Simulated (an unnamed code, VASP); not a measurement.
# SnGe in two plane-wave programs

One calculation is typed for both programs; each brings its own data sets. How far apart do they land? The cell is generated by rule, not measured, and may not be a known phase. The cell is taken from a series of runs on this material, whose earlier steps may have relaxed, scaled, displaced or heated it; both programs get it as it stands.

Program: the unnamed code. Level of theory: plane waves, with VASP 6.6.1 beside it; PBEsol. Results are calculated unless marked as measured.

The structure was built from a prototype and need not be the compound's stable phase.

## (1) Set-up

Symmetry: P6_3/mmc, No. 194, hexagonal system. Conventional cell: a = 4.115 Å, b = 4.115 Å, c = 6.530 Å, α = 90.00°, β = 90.00°, γ = 120.00°. Nearest to Ge lie 6 Sn at 2.88 Å. Sn has 6 Ge at 2.88 Å nearest. Farther neighbours are not listed.

## (2) the unnamed code: zone-centre phonons, PBEsol

The unnamed code runs on its PAW soft_1 files.

Second derivatives magnify differences that forces hide, and they need a tight electronic threshold.

Contents of input.yaml:

```yaml
crystal:
  lattice:
    - [4.114802511, 0.0, 0.0]
    - [-2.0574012555, 3.5635235061, 0.0]
    - [0.0, 0.0, 6.5301797551]
  atoms:
    - { symbol: Ge, position: [0.0, 0.0, 0.0] }
    - { symbol: Ge, position: [0.0, 0.0, 0.5] }
    - { symbol: Sn, position: [0.3333333333, 0.6666666667, 0.25] }
    - { symbol: Sn, position: [0.6666666667, 0.3333333333, 0.75] }
kpoints:
  mp_grid: { grid: [12, 12, 8] }
hamiltonian:
  xc: pbesol
  pseudopotentials: { kind: paw, paw: { folder: soft_1 }, xc_functional: pbe }
scf:
  occupations: { method: methfessel_paxton, width: 0.2 }
output:
  eigenvalues: true
phonons:
  method: dfpt
```

Started as:

```sh
$ dft run input.yaml --threads 4 --pin off --max-ram 10240MiB --backend cpu --events-out ev --progress --plain --runs-dir out
```

Numbers of over 12 decimals in the logs are rounded to 6 here.

The log of the run:

```text
Engine: dft, x86_64-unknown-linux-gnu
Pseudopotentials: kind: paw
Pseudopotential: Ge, paw, valence charge 14, recommended cutoff 420 eV (normal), soft_1/Ge.paw
Pseudopotential: Sn, paw, valence charge 14, recommended cutoff 420 eV (normal), soft_1/Sn.paw
Functional definition: PBEsol
  exchange = pbesol_x
  correlation = pbesol_c
Crystal: 4 atoms, lattice volume = 95.753 Å³
Basis set: ecut = 420 eV, 1833 PW (Γ), exchange–correlation on 60×60×96 points (8 copies of the dense FFT grid, shifted against one another)
Bands: 34, of which v1, the nominal top of the filled ones, is band 28 counted from 1 (27 counted from 0)
Symmetry: 24 space group operations
k-points: 320 of 1152 (irreducible under 2 space group operations, time reversal used)
Non-local potential: Ge, projectors of the file, l = 0: 2, l = 1: 2, l = 2: 3, l = 3: 1
Non-local potential: Sn, projectors of the file, l = 0: 2, l = 1: 2, l = 2: 2, l = 3: 1
PAW form: soft (Blöchl's): semilocal exchange-correlation on the pseudo side does not see the compensation charge
PAW frozen core: Ge, regenerated for the run's functional, and the local potential with it (the file was generated under x = pbe(κ = 0.804, μ = 0.219515), c = pbe(β = 0.066725))
PAW frozen core: Sn, regenerated for the run's functional, and the local potential with it (the file was generated under x = pbe(κ = 0.804, μ = 0.219515), c = pbe(β = 0.066725))
PAW one-centre angular grid: Ge, 590 points (default); XC on 64 Gauss nodes
PAW one-centre angular grid: Sn, 590 points (default); XC on 64 Gauss nodes
Initial density: superposition of atomic densities (chi_scale 0.1, normalization cell, long waves kept (reshape's long-wave potential 0.00 eV rms))
Initial wavefunctions: pseudopotential atomic-orbital guess
Functional: x = pbesol(κ = 0.804, μ = 0.123457), c = pbesol(β = 0.046)
SCF iter   1: F=—  HF=-20406.204856 eV  |F-HF|=—  |Δ(HF+E_count)|=         —  Δρ=1.70e-2  dr2=3.27e-1  ethr=3.10e-3  ⟨swp⟩=6.3  Hψ=43353  notcnv=0
preconditioner: auto → Kerker (q_TF=auto, 2.495 Å⁻¹)  [metal: Δε(μ)=0.027 eV  Ē_g=20.458 eV  σ=0.200 eV  W_gap=0.11  n_scr=22 (ndim 8)  ℏωp=28.4 eV  f_vac=0.000  D(μ)=1.71/eV (n_scr^D=8)]
SCF iter   2: F=—  HF=-20406.153780 eV  |F-HF|=—  |Δ(HF+E_count)|=   5.11e-2  S|Δr|=    0.00e0  Δρ=1.12e-2  dr2=1.47e-1  ethr=5.85e-4  ⟨swp⟩=1.0  Hψ=13440  notcnv=0
SCF iter   3: F=—  HF=-20406.127345 eV  |F-HF|=—  |Δ(HF+E_count)|=   2.64e-2  S|Δr|=    0.00e0  Δρ=2.05e-3  dr2=6.48e-3  ethr=2.62e-4  ⟨swp⟩=2.2  Hψ=13621  notcnv=0
SCF iter   4: F=—  HF=-20406.125922 eV  |F-HF|=—  |Δ(HF+E_count)|=   1.42e-3  S|Δr|=    0.00e0  Δρ=1.14e-3  dr2=1.83e-3  ethr=1.16e-5  ⟨swp⟩=2.1  Hψ=16718  notcnv=0
SCF iter   5: F=—  HF=-20406.125754 eV  |F-HF|=—  |Δ(HF+E_count)|=   1.68e-4  S|Δr|=    0.00e0  Δρ=5.52e-4  dr2=4.87e-4  ethr=3.27e-6  ⟨swp⟩=2.0  Hψ=19407  notcnv=0
SCF iter   6: F=—  HF=-20406.125830 eV  |F-HF|=—  |Δ(HF+E_count)|=   7.66e-5  S|Δr|=    0.00e0  Δρ=1.14e-4  dr2=1.53e-5  ethr=8.70e-7  ⟨swp⟩=2.0  Hψ=13085  notcnv=0
SCF iter   7: F=—  HF=-20406.125830 eV  |F-HF|=—  |Δ(HF+E_count)|=   2.79e-7  S|Δr|=    0.00e0  Δρ=2.29e-5  dr2=3.66e-7  ethr=2.74e-8  ⟨swp⟩=2.0  Hψ=19478  notcnv=0
SCF iter   8: F=—  HF=-20406.125832 eV  |F-HF|=—  |Δ(HF+E_count)|=   1.55e-6  S|Δr|=    0.00e0  Δρ=8.31e-6  dr2=7.26e-8  ethr=6.54e-10  ⟨swp⟩=2.0  Hψ=19715  notcnv=0  defer=111
SCF iter   9: F=—  HF=-20406.125831 eV  |F-HF|=—  |Δ(HF+E_count)|=   3.08e-8  S|Δr|=    0.00e0  Δρ=1.35e-6  dr2=1.96e-9  ethr=1.30e-10  ⟨swp⟩=2.0  Hψ=16343  notcnv=0  defer=111
SCF iter  10: F=—  HF=-20406.125831 eV  |F-HF|=—  |Δ(HF+E_count)|=  2.95e-10  S|Δr|=    0.00e0  Δρ=2.48e-7  dr2=6.33e-11  ethr=3.50e-12  ⟨swp⟩=2.0  Hψ=19664  notcnv=0  defer=111
SCF iter  11: F=-20406.125831 eV  HF=-20406.125831 eV  |F-HF|=3.64e-12  |Δ(HF+E_count)|=  3.64e-11  S|Δr|=    0.00e0  Δρ=4.37e-8  dr2=2.25e-12  ethr=1.00e-12  ⟨swp⟩=10.3  Hψ=57851  notcnv=0
SCF 1 converged in 11 iterations: F = -20406.125831 eV  dr2 = 2.25e-12
  greatest PAW one-centre occupation: 0.998 electrons in one spin orbital (limit 2), on the Ge atom at site 1 (counted from 0), in its partial waves of l = 2
DFPT response loops at Γ: preconditioner auto → Kerker (q_TF=auto, 2.495 Å⁻¹) (partly filled bands, converged f_vac=0.001); β = 1.00, the filter's whole step (`scf.mixing.beta` (0.50) is not read by the response loops under this deck's `scf.mixing.preconditioner`; to damp them name `kerker` or `kerker_dos`, under which they read `scf.mixing.beta`, and type it under 1.00, their step now; both keys bind the ground state too); Broyden in place of MSR1
SCF converged after 11 iterations
Stability not checked: this state was not tested for a lower state beside it, because cold or Methfessel-Paxton smearing, or corrected tetrahedra, fill the levels in a way that the test cannot read (fill_not_monotonic; see scf.lower_state_search)
Free energy (F): -20406.125831 eV
Harris-Foulkes:  -20406.125831 eV  (|F-HF|=3.64e-12)
Internal energy: -20406.127005 eV  (E = F + TS)
E sigma→0 (E₀):  -20406.126125 eV
Entropy (-TS):   0.001173 eV (0.293 meV/atom)
Fermi energy:    10.155927 eV
--- Per-component energies (eV) ---
  E_band       = -430.084238
  E_kinetic    = 520.692830
  E_local      = -6255.185474  (includes V_loc(G=0)·N_el)
  E_nonlocal   = 726.842887
  E_hartree    = 3043.566005
  E_xc         = -392.853185
  E_vxc        = -292.417393  (∫ρ·V_xc dr)
  E_paw        = -12529.132203  (= ΣΔE_a)
  E_vpaw       = -1217.149753  (= ΣTr[D̂ρ^β])
  E_aug_tail   = 0.000620  (compensation charges beyond the density's cutoff)
  E_ewald      = -5522.464039
  E_core_change = 2.405555  (= ΣΔE_core)
  E_smearing   = 0.001173  (= −TS)
  E_closure    = 0.000000  (closes the sum)
  Σ components = -20406.125831   (vs F -20406.125831, Δ=0.00e0)
--- Band table (eV; the first three rows and the last of 320) ---
  k-point 0: bands = [... 24 lower, 9.4854, 9.4854, 11.1797, 11.4348, 11.4348, 11.9075, 11.9075, 12.2103, ... 2 higher]
  k-point 1: bands = [... 24 lower, 9.5289, 9.5289, 10.9428, 11.2182, 11.2182, 11.9525, 12.1079, 12.1079, ... 2 higher]
  k-point 2: bands = [... 24 lower, 9.6577, 9.6577, 10.6295, 10.8551, 10.8551, 11.5102, 12.4459, 12.4459, ... 2 higher]
  k-point 319: bands = [... 24 lower, 6.3232, 6.3232, 8.7008, 8.7008, 11.5469, 11.5469, 12.8096, 12.8096, ... 2 higher]
--- Phonons (Γ-DFPT): 4 representative perturbations + reference, on 320 of 1152 k-points (Σ response iterations 12) ---
  k mesh reduced under 2 symmetry operations, with k and −k counted as one. Each operation leaves every solved perturbation unchanged. A smaller set is not used because it would not reduce the number of displacements times k-points to solve
  ASR residual: 9.153e-5 → 0.000e0 eV/Å²; symmetrization residual: 1.088e-4 eV/Å²
  ASR residual per site (eV/Å²): 9.15e-5 9.15e-5 3.29e-5 3.29e-5
  Γ frequencies (cm⁻¹): 0.00 0.00 0.00 87.81 87.81 100.12 100.12 103.19 115.11 137.55 146.76 146.76
  non-analytic LO–TO correction: not included (Born effective charges unavailable; polar crystals: no LO–TO splitting at Γ)
```

Elapsed: 1.8 min, on 4 threads of AMD EPYC 7R13 (Zen 3), shared host; peak memory 3.3 GiB.

The column dr2 measures how far the density is from self-consistency, as an energy; F and HF (Harris–Foulkes) agree once it is small.

(Continued in part 2 of 2.)

[Lines on the potential files, build, host, timing and source positions are cut from VASP's logs without a mark.]

[Logs are printed without paths, hosts, clocks, repeated set-up lines and the standing remarks that a program may print on its own settings, such as how far it seeks lower states.]

[Hosts, paths, dates, database ids (printed as entryN), source tags and the programs' standing remarks are cut or masked in the printed files.]

[VASP runs that did not converge can be left out without a line of their own.]
